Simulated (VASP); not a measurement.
A VASP calculation is set up with these files.

### INCAR
```
SYSTEM=NbIr3
LASPH=.TRUE.
LMAXMIX=6   # l cut-off of mixed one-centre charges
EDIFF=1E-7
SIGMA=0.1
ENCUT=480
LCHARG=.FALSE.
ALGO=Normal   # blocked Davidson
LWAVE=.FALSE.
ISIF=2   # forces and stress, cell fixed
ISMEAR=1   # Methfessel-Paxton
NELM=100   # most electronic steps
GGA=PS   # PBEsol
LREAL=.FALSE.
PREC=Accurate
```

**POSCAR**
```
NbIr3
1
    3.8822004460    -0.0000000000    -0.0000000000
    0.0000000000     3.8822004460    -0.0000000000
    0.0000000000    -0.0000000000     3.8822004460
Nb Ir
1 3
Direct
  0.0000000000   0.0257585875   0.0000000000
  0.5000000000   0.5000000000   0.0000000000
  0.0000000000   0.5000000000   0.5000000000
  0.5000000000   0.0000000000   0.5000000000
```

File KPOINTS:
```
Automatic
0
gamma
8 8 8
0 0 0
```

POTCAR, in this order: Nb_sv Ir (PBE.64 set). Program: vasp_std.

Task: Translate this PBEsol calculation to the unnamed code.

Result: One equivalent input (not run):
Unnamed-code input:
```yaml
crystal:
  lattice:
    - [3.8822004, 0.0000000, 0.0000000]
    - [0.0000000, 3.8822004, 0.0000000]
    - [0.0000000, 0.0000000, 3.8822004]
  atoms:
    - { symbol: Nb, position: [0.0000000, 0.0257586, 0.0000000] }
    - { symbol: Ir, position: [0.5000000, 0.5000000, 0.0000000] }
    - { symbol: Ir, position: [0.0000000, 0.5000000, 0.5000000] }
    - { symbol: Ir, position: [0.5000000, 0.0000000, 0.5000000] }
kpoints:
  mp_grid: { grid: [8, 8, 8] }
hamiltonian:
  xc: pbesol
  pseudopotentials: { kind: paw }
scf:
  occupations: { method: methfessel_paxton, width: 0.1 }
  max_iter: 100
output: { forces: true, stress: true, eigenvalues: true }
```
What does not carry over: each code has its own PAW files, so the cut-off isn't converted (ENCUT is set for VASP's; basis.ecutwfc is left out, and the unnamed code then takes the one that its files recommend); the unnamed code stops its SCF on the density residual and VASP on the energy change (EDIFF).

The structure comes from a computed database's NbIr3 entry (Pm-3m); how it stands against other phases isn't given here. This cell was strained or had an atom moved on purpose.
